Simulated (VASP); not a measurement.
Data:

```
CELL_PARAMETERS angstrom
     -2.86582     5.29032     2.76220
      2.86582    -5.29032     2.76220
      2.86582     5.29032    -2.76220
ATOMIC_POSITIONS crystal
  Be 0.25000 0.25000 0.00000
  Be 0.75000 0.75000 0.00000
  Br 0.11313 0.20896 0.32209
  Br 0.88687 0.79104 0.67791
  Br 0.38687 0.70896 0.09584
  Br 0.61313 0.29104 0.90416
```

Computed with PBEsol GGA, VASP's PBE PAW potentials (set 64) (plane waves; VASP). Numerical set-up: 400 eV cut-off, 7×7×7 Γ-centred mesh, Gaussian smearing of 0.010 eV, potentials Be Br.

Without a dispersion term in the relaxation, distances and binding between the weakly bound layers, chains or molecules are unreliable, and so is what depends on them.

Question: What does the run give for the energy per atom (σ→0)?

Answer: 
```
Property                        Value
---------------------  --------------
energy per atom (σ→0)  -3.576 eV/atom
```

The structure comes from a computed database's BeBr2 entry (Ibam); how it stands against other phases isn't given here. It was relaxed first.
